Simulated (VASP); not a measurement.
These are PBE GGA, VASP's PBE PAW potentials (set 64) (plane waves; VASP 6.6.1) values and carry that method's errors.

VASP input:

### KPOINTS
```
Automatic mesh
0
Gamma
8 8 8
0 0 0
```

File POSCAR:
```
InP
5.903950
  0.0000000000   0.5000000000   0.5000000000
  0.5000000000   0.0000000000   0.5000000000
  0.5000000000   0.5000000000   0.0000000000
In P
1 1
Direct
 -0.0117790000  -0.0166330000   0.0038010000
  0.2617790000   0.2666330000   0.2461990000
```

### INCAR
```
SYSTEM = InP
PREC = Accurate; ENCUT = 300; LREAL = .FALSE.
LASPH = .TRUE.
EDIFF = 1E-6; NELM = 100; ALGO = Normal
LMAXMIX = 4
ISMEAR = -1; SIGMA = 0.02
GGA = PE
ISIF = 2
LWAVE = .FALSE.; LCHARG = .FALSE.
```

POTCAR, in this order: In_d P (PBE.64 set). Program: vasp_std.

At this cut-off the stress carries a Pulay error, which pulls relaxed volumes low.

Predict the energy per atom (σ→0), pressure.

The energy per atom (σ→0) is -4.135 eV/atom and the pressure comes out as 2.15 GPa.

OSZICAR:
```
...
DAV:   7    -0.826877734454E+01    0.27598E-01   -0.20954E-01  8997   0.386E+00    0.127E+00
DAV:   8    -0.826882577921E+01   -0.48435E-04   -0.17563E-02  8369   0.188E+00    0.391E-01
DAV:   9    -0.826953814128E+01   -0.71236E-03   -0.23631E-03  8521   0.712E-01    0.198E-01
DAV:  10    -0.826957918935E+01   -0.41048E-04   -0.22595E-04  8935   0.137E-01    0.136E-01
DAV:  11    -0.826962871927E+01   -0.49530E-04   -0.35663E-05  7780   0.459E-02    0.575E-02
DAV:  12    -0.826964581424E+01   -0.17095E-04   -0.48702E-05  7527   0.117E-01    0.197E-02
DAV:  13    -0.826964613492E+01   -0.32067E-06   -0.24223E-06  8421   0.145E-02
   1 F= -.82696461E+01 E0= -.82696459E+01  d E =-.423694E-06
```

The structure comes from a computed database's InP entry; how it stands against other phases isn't given here. The cell was not relaxed at this level, atoms are displaced from their ideal sites.
